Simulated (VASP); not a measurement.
```
CsI
1.0
    4.51645     0.00000     0.00000
    0.00000     4.51645     0.00000
    0.00000     0.00000     4.51645
Cs I
1 1
Direct
  0.00000   0.00000   0.00000
  0.50000   0.50000   0.50000
```

These are PBEsol GGA, VASP's PBE PAW potentials (set 64) (plane waves; VASP) values and carry that method's errors. Settings: 530 eV cut-off, 5×5×5 Γ-centred mesh, Gaussian smearing of 0.050 eV, potentials Cs_sv I.

Task: Give the elastic stiffness tensor with the ions relaxed (GPa, in the frame of the cell).

Result: 
```json
[
 {"": "xx", "xx": "24.8", "yy": "6.6", "zz": "6.6", "yz": "0.0", "xz": "0.0", "xy": "0.0"},
 {"": "yy", "xx": "6.6", "yy": "24.8", "zz": "6.6", "yz": "0.0", "xz": "0.0", "xy": "0.0"},
 {"": "zz", "xx": "6.6", "yy": "6.6", "zz": "24.8", "yz": "0.0", "xz": "0.0", "xy": "0.0"},
 {"": "yz", "xx": "0.0", "yy": "0.0", "zz": "0.0", "yz": "7.1", "xz": "0.0", "xy": "0.0"},
 {"": "xz", "xx": "0.0", "yy": "0.0", "zz": "0.0", "yz": "0.0", "xz": "7.1", "xy": "0.0"},
 {"": "xy", "xx": "0.0", "yy": "0.0", "zz": "0.0", "yz": "0.0", "xz": "0.0", "xy": "7.1"}
]
```

Task: Predict the Hill bulk modulus, Hill shear modulus, Young's modulus, Poisson's ratio.

Result: 
| Property | Result |
|---|---|
| Hill bulk modulus | 12.7 GPa |
| Hill shear modulus | 79 kbar |
| Young's modulus | 19.5 GPa |
| Poisson's ratio | 0.243 |

The compound is CsI in the CsCl type structure. It was relaxed first.
